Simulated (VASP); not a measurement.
# SbPd (F-43m) in VASP: further runs, part 2 of 2

VASP 6.6.1. The steps go on from the part before.

### Step 3. Single point, PBE

This run uses another cell than the first one, of 19.94 Å³/atom.

Contents of INCAR:

```
PREC = Accurate
ENCUT = 500
EDIFF = 1E-6
ISMEAR = 0
SIGMA = 0.05
LREAL = False
LASPH = True
NELM = 120
ALGO = Normal
ISIF = 2
LWAVE = False
LCHARG = True
GGA = PE
LELF = True
LVHAR = True
NBANDS = 14
GGA_COMPAT = False
```

Contents of KPOINTS:

```
Automatic mesh
0
Gamma
  12 12 12
```

Contents of POSCAR:

```
SbPd
1.0
    0.0000000000      2.7118364662      2.7118364662
    2.7118364662      0.0000000000      2.7118364662
    2.7118364662      2.7118364662      0.0000000000
Pd Sb
1 1
Direct
    0.0000000000      0.0000000000      0.0000000000
    0.2500000000      0.2500000000      0.2500000000
```

Potentials or basis: VASP PAW PBE potentials, release 64 (Pd, Sb).

Launch:

```bash
$ cat potpaw_PBE.64/Pd/POTCAR potpaw_PBE.64/Sb/POTCAR > POTCAR
$ mpirun -np 1 vasp_std > vasp.out
```

OUTCAR:

```text
PREC = Accurate
   ENCUT = 500
   EDIFF = 1E-6
   ISMEAR = 0
   LREAL = False
   LASPH = True
   NELM = 120
   ISIF = 2
   GGA = PE

 ion  position               nearest neighbor table
   1  0.000  0.000  0.000-   2 2.35   2 2.35   2 2.35   2 2.35
   2  0.250  0.250  0.250-   1 2.35   1 2.35   1 2.35   1 2.35

  LATTYP: Found a face centered cubic cell.
 ALAT       =     5.4236729324

  Lattice vectors:

 A1 = (   0.0000000000,   2.7118364662,   2.7118364662)
 A2 = (   2.7118364662,   0.0000000000,   2.7118364662)
 A3 = (   2.7118364662,   2.7118364662,   0.0000000000)

Analysis of symmetry for initial positions (statically):
=====================================================================
 Subroutine PRICEL returns:
 Original cell was already a primitive cell.

 Routine SETGRP: Setting up the symmetry group for a
 face centered cubic supercell.

 Subroutine GETGRP returns: Found 24 space group operations
 (whereof 24 operations were pure point group operations)
 out of a pool of 48 trial point group operations.

The static configuration has the point symmetry T_d .

Analysis of symmetry for dynamics (positions and initial velocities):
=====================================================================
 Subroutine PRICEL returns:
 Original cell was already a primitive cell.

 Routine SETGRP: Setting up the symmetry group for a
 face centered cubic supercell.

 Subroutine GETGRP returns: Found 24 space group operations
 (whereof 24 operations were pure point group operations)
 out of a pool of 48 trial point group operations.

The dynamic configuration has the point symmetry T_d .

 Subroutine INISYM returns: Found 24 space group operations
 (whereof 24 operations are pure point group operations),
 and found     1 'primitive' translations

----------------------------------------------------------------------------------------

                                     Primitive cell

  volume of cell :      39.8860
[... 118 lines left out ...]
   LEPSILON=     F    determine dielectric tensor
   LRPA    =     F    only Hartree local field effects (RPA)
 non-spin polarized calculation
 Gauss-broadening in eV      SIGMA  =   0.05
  energy-cutoff  :      500.00
  volume of cell :       39.89
 maximum number of plane-waves:      1036
   NGX = 13   NGY = 13   NGZ = 13

 number of electron      15.0000002 magnetization

 Free energy of the ion-electron system (eV)
  ---------------------------------------------------
  ext. energy  EPLUGINS =         0.00000000
  ---------------------------------------------------
  free energy    TOTEN  =        -7.91052538 eV

  energy without entropy =       -7.90916575  energy(sigma->0) =       -7.90984557

 E-fermi :   9.6940     XC(G=0): -11.1804

 val. band max:        9.6591872187   @ k =   0.4167   0.3333   0.0833
 cond. band min:       9.7006703818   @ k =  -0.4167   0.2500   0.0833
 fundamental gap:      0.0414831631
 Fermi energy:         9.6940069575

 k-point     1 :       0.0000    0.0000    0.0000
  band No.  band energies     occupation
      1      -2.6621      2.00000
      2       3.9422      2.00000
      3       3.9422      2.00000
      4       3.9422      2.00000
      5       5.6088      2.00000
      6       5.6088      2.00000
      7      14.9270      0.00000
      8      14.9270      0.00000
      9      14.9270      0.00000
     10      15.3851      0.00000
     11      16.8399      0.00000
     12      16.8399      0.00000
     13      16.8399      0.00000
     14      20.2582      0.00000
[... 377 lines left out ...]
      1      -0.8208      2.00000
      2       3.9751      2.00000
      3       4.3347      2.00000
      4       4.4242      2.00000
      5       5.6299      2.00000
      6       5.8183      2.00000
      7       6.5557      2.00000
      8      10.2630      0.00000
      9      11.5649      0.00000
     10      15.5256      0.00000
     11      18.2607      0.00000
     12      18.7473      0.00000
     13      21.3152      0.00000
     14      21.9897      0.00000

 [... further k-points ...]

------------------------ aborting loop because EDIFF is reached ----------------------------------------

  FORCE on cell =-STRESS in cart. coord.  units (eV):
  Direction    XX          YY          ZZ          XY          YZ          ZX
  --------------------------------------------------------------------------------------
  -------------------------------------------------------------------------------------
  Total       11.5740369     11.5740369     11.5740369      0.0000000      0.0000000      0.0000000
  in kB      464.9165010    464.9165010    464.9165010      0.0000000      0.0000000      0.0000000
  external PRESSURE =     464.9165010 kB  Pullay stress =       0.0000000 kB

 VOLUME and BASIS-vectors are now :
 -----------------------------------------------------------------------------
  energy-cutoff  :      500.00
  volume of cell :       39.89
      direct lattice vectors                 reciprocal lattice vectors
     0.000000000  2.711836466  2.711836466    -0.184376900  0.184376900  0.184376900
     2.711836466  0.000000000  2.711836466     0.184376900 -0.184376900  0.184376900
     2.711836466  2.711836466  0.000000000     0.184376900  0.184376900 -0.184376900

 POSITION                                       TOTAL-FORCE (eV/Angst)
 -----------------------------------------------------------------------------------
      0.00000      0.00000      0.00000         0.000000     -0.000000      0.000000
      1.35592      1.35592      1.35592        -0.000000      0.000000     -0.000000
 -----------------------------------------------------------------------------------
    total drift:                                0.000000      0.000000      0.000000

  FREE ENERGIE OF THE ION-ELECTRON SYSTEM (eV)
  ---------------------------------------------------
  free  energy   TOTEN  =        -7.9105253829 eV

  energy  without entropy=       -7.9091657511  energy(sigma->0) =       -7.90984557
```

OSZICAR:

```text
N       E                     dE             d eps       ncg     rms          rms(c)
DAV:   1     0.752709494443E+02    0.75271E+02   -0.58674E+03  2016   0.857E+02
DAV:   2    -0.622019434401E+01   -0.81491E+02   -0.76190E+02  2370   0.198E+02
DAV:   3    -0.812509374717E+01   -0.19049E+01   -0.18947E+01  2490   0.332E+01
DAV:   4    -0.814294873330E+01   -0.17855E-01   -0.17853E-01  2460   0.344E+00
DAV:   5    -0.814336276075E+01   -0.41403E-03   -0.41403E-03  2622   0.531E-01    0.920E+00
DAV:   6    -0.797067146377E+01    0.17269E+00   -0.58934E-01  2286   0.815E+00    0.455E+00
DAV:   7    -0.792640718397E+01    0.44264E-01   -0.87755E-02  2286   0.315E+00    0.279E+00
DAV:   8    -0.791044578454E+01    0.15961E-01   -0.15527E-02  2490   0.131E+00    0.956E-02
DAV:   9    -0.791049118569E+01   -0.45401E-04   -0.73610E-04  2514   0.215E-01    0.109E-01
DAV:  10    -0.791052757864E+01   -0.36393E-04   -0.62592E-05  2250   0.530E-02    0.190E-02
DAV:  11    -0.791052555160E+01    0.20270E-05   -0.46432E-06  2694   0.197E-02    0.515E-03
DAV:  12    -0.791052538287E+01    0.16872E-06   -0.74690E-07  1710   0.619E-03
   1 F= -.79105254E+01 E0= -.79098456E+01  d E =-.135963E-02
```

It took 29 s on 1 thread of Intel Xeon 8481C, shared host; peak memory 0.18 GiB.

Results:

| Quantity | Value |
| --- | --- |
| Free energy | -7.9105 eV |
| Pressure | 46.5 GPa |
| Band gap on the k mesh | zero (an odd number of electrons rules out a gap without spin polarisation) |

Levels at points of the mesh, in eV from the Fermi level:
```
           k point  band 4  band 5  band 6  band 7  band 8  band 9  band 10  band 11
(0.00, 0.00, 0.00)   -5.75   -4.09   -4.09    5.23    5.23    5.23     5.69     7.15
(0.50, 0.00, 0.00)   -5.44   -3.99   -3.99   -3.29    2.48    2.48     5.54     8.15
(0.50, 0.50, 0.00)   -4.47   -3.93   -3.82   -2.39   -0.89   -0.89     5.15     5.33
```

Caveat: the cell stands under pressure; spin-orbit coupling is left out, which moves the levels of the heavy elements; an odd number of electrons without spin polarisation forces a metal; a magnetic or distorted state may lie lower.

The gap in the log of VASP goes by the Fermi energy; the results here count the filled bands.